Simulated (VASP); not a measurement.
Given:

```xyz
2
Lattice="0.0000 2.0277 2.0277 2.0277 0.0000 2.0277 2.0277 2.0277 0.0000" Properties=species:S:1:pos:R:3 pbc="T T T"
Li     0.0000     0.0000     0.0000
F      2.0277     2.0277     2.0277
```

These are PBE GGA, VASP's PBE PAW potentials (set 64) (plane waves; VASP 6.6.1) values and carry that method's errors. Numerical set-up: 600 eV cut-off, 10×10×10 Γ-centred mesh, Gaussian smearing of 0.050 eV, potentials Li_sv F.

Each row applies one change to this cell, which was relaxed at other settings and keeps the small stress of the first row; at a fixed cut-off the stress holds a Pulay part, so it need not integrate to ΔE exactly. Stress is in GPa, positive when the cell is compressed; gaps are those on the k-mesh, and 0.00 means metallic.

```json
[
 {"change": "none", "ΔE (meV/atom)": "0.0", "σxx": "-0.14", "σyy": "-0.14", "σzz": "-0.14", "largest shear component, with its sign (GPa)": "0.00", "gap (eV)": "8.91"},
 {"change": "isotropic strain of +2.0 %", "ΔE (meV/atom)": "4.1", "σxx": "-3.75", "σyy": "-3.75", "σzz": "-3.75", "largest shear component, with its sign (GPa)": "0.00", "gap (eV)": "8.41"},
 {"change": "shear strain γ_xy = -1.0 %", "ΔE (meV/atom)": "0.2", "σxx": "-0.14", "σyy": "-0.14", "σzz": "-0.15", "largest shear component, with its sign (GPa)": "0.61", "gap (eV)": "8.88"},
 {"change": "uniaxial strain of +0.5 % along z", "ΔE (meV/atom)": "-0.1", "σxx": "-0.37", "σyy": "-0.37", "σzz": "-0.70", "largest shear component, with its sign (GPa)": "0.00", "gap (eV)": "8.86"},
 {"change": "shear strain γ_xz = +4.0 %", "ΔE (meV/atom)": "2.5", "σxx": "-0.05", "σyy": "-0.22", "σzz": "-0.05", "largest shear component, with its sign (GPa)": "-2.44", "gap (eV)": "8.80"},
 {"change": "isotropic strain of -3.0 %", "ΔE (meV/atom)": "19.2", "σxx": "7.54", "σyy": "7.54", "σzz": "7.54", "largest shear component, with its sign (GPa)": "0.00", "gap (eV)": "9.75"},
 {"change": "shear strain γ_xz = +1.5 %", "ΔE (meV/atom)": "0.4", "σxx": "-0.13", "σyy": "-0.16", "σzz": "-0.13", "largest shear component, with its sign (GPa)": "-0.91", "gap (eV)": "8.87"}
]
```

Failed runs are left out, and for metals the shear rows, which the mesh's noise covers.

The compound is LiF in the rock salt structure.
